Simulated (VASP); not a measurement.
OSZICAR of a VASP run on SnSe (space group Fm-3m):

File OSZICAR:
```
       N       E                     dE             d eps       ncg     rms          rms(c)
DAV:   1     0.120334253686E+03    0.12033E+03   -0.88597E+03   454   0.148E+03
DAV:   2     0.255271776353E+01   -0.11778E+03   -0.11546E+03   484   0.337E+02
DAV:   3    -0.818833849387E+01   -0.10741E+02   -0.10686E+02   586   0.978E+01
DAV:   4    -0.841633868789E+01   -0.22800E+00   -0.22795E+00   496   0.168E+01
DAV:   5    -0.842396004338E+01   -0.76214E-02   -0.76213E-02   656   0.280E+00    0.304E+00
DAV:   6    -0.823557792645E+01    0.18838E+00   -0.50857E-01   614   0.475E+00    0.184E+00
DAV:   7    -0.823448301290E+01    0.10949E-02   -0.81830E-02   504   0.150E+00    0.905E-01
DAV:   8    -0.823638411757E+01   -0.19011E-02   -0.80516E-03   508   0.953E-01    0.925E-02
DAV:   9    -0.823632014654E+01    0.63971E-04   -0.11157E-03   594   0.314E-01    0.538E-02
DAV:  10    -0.823639096559E+01   -0.70819E-04   -0.15930E-04   484   0.885E-02    0.155E-02
DAV:  11    -0.823639665402E+01   -0.56884E-05   -0.21615E-05   528   0.454E-02    0.271E-03
DAV:  12    -0.823639725932E+01   -0.60530E-06   -0.21275E-06   482   0.175E-02
   1 F= -.82363973E+01 E0= -.82363973E+01  d E =-.199372E-11
```

Q: Which electronic solver shows in the log?

A: It is blocked Davidson (ALGO = Normal, or the opening steps of other solvers). The INCAR had ALGO = Normal.

Q: Can the final energy be trusted as converged?

A: Self-consistency was reached. It stopped with EDIFF = 1E-6, NELM = 100 (PBE GGA, plane waves, VASP's PBE PAW potentials (set 64)).

The structure comes from a computed database's SnSe entry (Fm-3m); how it stands against other phases isn't given here. It was relaxed first.
